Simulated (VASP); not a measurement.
These are PBE GGA, VASP's PBE PAW potentials (set 64) (plane waves; VASP 6.6.1) settings.

Input for VASP

KPOINTS:
```
Automatic
0
gamma
14 14 2
0 0 0
```

**POSCAR**
```
Cu, (111) planes slid
2.5526550
  1.0000000000   0.0000000000   0.0000000000
 -0.5000001959   0.8660253736   0.0000000000
 -0.4375001714  -0.2525907340   7.3484705140
Cu
9
Cartesian
 -0.0000002500  -0.0000001443   0.0007348471
  0.5000000968   0.2886752328   0.8172307543
 -0.0000005564   0.5773506099   1.6337266616
  0.0000004863  -0.0000002526   2.4502225689
  0.4999998331   0.2886751245   3.2667184762
 -0.0000002576   0.5773502491   4.0832217319
 -0.0000007149   0.0000002526   4.8997176392
 -0.4999998681   0.2886747637   5.7162135465
 -0.0000005212   0.5773501408   6.5327094538
```

INCAR:
```
# general
SYSTEM  = Cu, (111) planes slid
PREC    = Normal
ENCUT   = 400
LREAL   = Auto
LASPH   = .True.   # aspherical one-centre terms
SYMPREC = 1E-4

# electronic loop
EDIFF   = 1E-6
NELM    = 100   # most electronic steps
NELMIN  = 4
ALGO    = Normal
LMAXMIX = 4

# smearing
ISMEAR  = 1   # Methfessel-Paxton
SIGMA   = 0.1

# functional
GGA     = PE   # PBE

# output
LWAVE   = .False.
LCHARG  = .False.
LORBIT  = 11   # lm-projected
LVHAR   = .True.
```

POTCAR, in this order: Cu (PBE.64 set). Program: vasp_std. Read from the step before: WAVECAR.

Problem. What will the output report for the number of irreducible k-points (NKPTS), largest plane-wave count, number of space-group operations, FFT grid (NGX, NGY, NGZ)?

Solution. 
```yaml
number of irreducible k-points (NKPTS): 114
largest_plane_wave_count: 1954
number_of_space_group_operations: 4
FFT grid (NGX, NGY, NGZ): 12 × 12 × 96
```

The cell is a supercell, built from Cu (fcc).
